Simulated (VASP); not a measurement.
SiC (zinc blende) is relaxed at rising pressure, each step from the one before. Symmetry mostly holds the structure type, and other phases were not tried. The mesh follows the cell, and a change of mesh leaves a small step in the series.

```
CELL_PARAMETERS angstrom
      0.00000     2.18000     2.18000
      2.18000     0.00000     2.18000
      2.18000     2.18000     0.00000
ATOMIC_POSITIONS crystal
  Si 0.00000 0.00000 0.00000
  C  0.25000 0.25000 0.25000
```

All values below come from PBEsol GGA, VASP's PBE PAW potentials (set 64) (plane waves; VASP). Settings: 620 eV cut-off, 10×10×10 Γ-centred mesh, Gaussian smearing of 0.050 eV, potentials Si C.

Energy and stress use the plane-wave basis of the starting cell.

```
P (GPa)  V (Å³/atom)  H − H(0) (eV/atom)  space group    k-mesh
-------  -----------  ------------------  -----------  --------
0              10.36               0.000        F-43m  10×10×10
5              10.13               0.320        F-43m  10×10×10
10              9.92               0.633        F-43m  11×11×11
20        (withheld)          (withheld)        F-43m  11×11×11
30        (withheld)          (withheld)        F-43m  11×11×11
```

**Question.** Fill in the missing entries.

**Answer.** 
- 30, V (Å³/atom): 9.28
- 30, H − H(0) (eV/atom): 1.829
- 20, V (Å³/atom): 9.58
- 20, H − H(0) (eV/atom): 1.241

Pressures at which the relaxation failed are left out.

The compound is SiC in the zinc blende structure. The 0 GPa row keeps the starting cell, at a calculated pressure of −0.29 GPa; the cells at higher pressure were relaxed at this level.
